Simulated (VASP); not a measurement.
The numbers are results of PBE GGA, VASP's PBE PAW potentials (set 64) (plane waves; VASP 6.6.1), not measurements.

Input for VASP

INCAR:
```
SYSTEM = MgSi63
PREC = Normal
ENCUT = 400
EDIFF = 1E-5
NELM = 100
ALGO = Fast
LREAL = Auto
LASPH = .TRUE.
ISMEAR = 0
SIGMA = 0.05
GGA = PE
LWAVE = .FALSE.
LCHARG = .FALSE.
NELMIN = 4
ISYM = 0
NELECT = 252.0
IBRION = 2
ISIF = 2
NSW = 60
EDIFFG = -0.03
```

File POSCAR:
```
MgSi63
1
   10.9370747000     0.0000000000     0.0000000000
    0.0000000000    10.9370747000     0.0000000000
   -0.0000000000    -0.0000000000    10.9370747000
Si Mg
63 1
Direct
  0.5000000000   0.0000000000   0.0000000000
  0.6250000000   0.1250000000   0.1250000000
  0.7500000000   0.2500000000   0.0000000000
  0.8750000000   0.3750000000   0.1250000000
  0.7500000000   0.0000000000   0.2500000000
  0.8750000000   0.1250000000   0.3750000000
  0.0000000000   0.0000000000   0.0000000000
  0.1250000000   0.1250000000   0.1250000000
  0.2500000000   0.2500000000   0.0000000000
  0.3750000000   0.3750000000   0.1250000000
  0.5000000000   0.5000000000   0.0000000000
  0.6250000000   0.6250000000   0.1250000000
  0.7500000000   0.7500000000   0.0000000000
  0.8750000000   0.8750000000   0.1250000000
  0.2500000000   0.0000000000   0.2500000000
  0.3750000000   0.1250000000   0.3750000000
  0.5000000000   0.2500000000   0.2500000000
  0.6254290000   0.3793020000   0.3786580000
  0.7500000000   0.5000000000   0.2500000000
  0.8750000000   0.6250000000   0.3750000000
  0.5000000000   0.0000000000   0.5000000000
  0.6250000000   0.1250000000   0.6250000000
  0.7500000000   0.2500000000   0.5000000000
  0.8750000000   0.3750000000   0.6250000000
  0.7500000000   0.0000000000   0.7500000000
  0.8750000000   0.1250000000   0.8750000000
  0.0000000000   0.5000000000   0.0000000000
  0.1250000000   0.6250000000   0.1250000000
  0.2500000000   0.7500000000   0.0000000000
  0.3750000000   0.8750000000   0.1250000000
  0.0000000000   0.2500000000   0.2500000000
  0.1250000000   0.3750000000   0.3750000000
  0.2500000000   0.5000000000   0.2500000000
  0.3759740000   0.6267570000   0.3753710000
  0.5000000000   0.7500000000   0.2500000000
  0.6250000000   0.8750000000   0.3750000000
  0.0000000000   0.0000000000   0.5000000000
  0.1250000000   0.1250000000   0.6250000000
  0.2500000000   0.2500000000   0.5000000000
  0.3761170000   0.3793120000   0.6265250000
  0.6228090000   0.6212300000   0.6266010000
  0.7500000000   0.7500000000   0.5000000000
  0.8750000000   0.8750000000   0.6250000000
  0.2500000000   0.0000000000   0.7500000000
  0.3750000000   0.1250000000   0.8750000000
  0.5000000000   0.2500000000   0.7500000000
  0.6250000000   0.3750000000   0.8750000000
  0.7500000000   0.5000000000   0.7500000000
  0.8750000000   0.6250000000   0.8750000000
  0.0000000000   0.7500000000   0.2500000000
  0.1250000000   0.8750000000   0.3750000000
  0.0000000000   0.5000000000   0.5000000000
  0.1250000000   0.6250000000   0.6250000000
  0.2500000000   0.7500000000   0.5000000000
  0.3750000000   0.8750000000   0.6250000000
  0.0000000000   0.2500000000   0.7500000000
  0.1250000000   0.3750000000   0.8750000000
  0.2500000000   0.5000000000   0.7500000000
  0.3750000000   0.6250000000   0.8750000000
  0.5000000000   0.7500000000   0.7500000000
  0.6250000000   0.8750000000   0.8750000000
  0.0000000000   0.7500000000   0.7500000000
  0.1250000000   0.8750000000   0.8750000000
  0.4995110000   0.4974630000   0.5035510000
```

KPOINTS:
```
Automatic mesh
0
Gamma
1 1 1
0 0 0
```

POTCAR, in this order: Si Mg (PBE.64 set). Program: vasp_gam.

The cell is charged, with a uniform compensating background. The supercell is sampled at Γ alone, which is coarse: total energies, pressure and levels can be off, energies of defects by several tenths of an eV.

Problem. Estimate the energy per atom (σ→0).

Solution. 
```yaml
energy per atom (σ→0): -5.411 eV/atom
```

### OSZICAR
```
...
   7 F= -.34635255E+03 E0= -.34631464E+03  d E =-.215682E-01
       N       E                     dE             d eps       ncg     rms          rms(c)
DAV:   1    -0.346356360272E+03   -0.38104E-02   -0.13227E-01   340   0.682E-01    0.232E-01
RMM:   2    -0.346357323533E+03   -0.96326E-03   -0.89292E-03   318   0.199E-01    0.168E-01
RMM:   3    -0.346356751515E+03    0.57202E-03   -0.14470E-03   319   0.908E-02    0.602E-02
RMM:   4    -0.346356731095E+03    0.20420E-04   -0.32522E-04   330   0.440E-02    0.335E-02
RMM:   5    -0.346356736490E+03   -0.53946E-05   -0.82775E-05   312   0.211E-02
   8 F= -.34635674E+03 E0= -.34631866E+03  d E =-.418436E-02
```

The cell is a supercell with a defect, built from Si (diamond): Mg_Si, charge +2. The run is not spin-polarised, so no state with unpaired spins was tried.
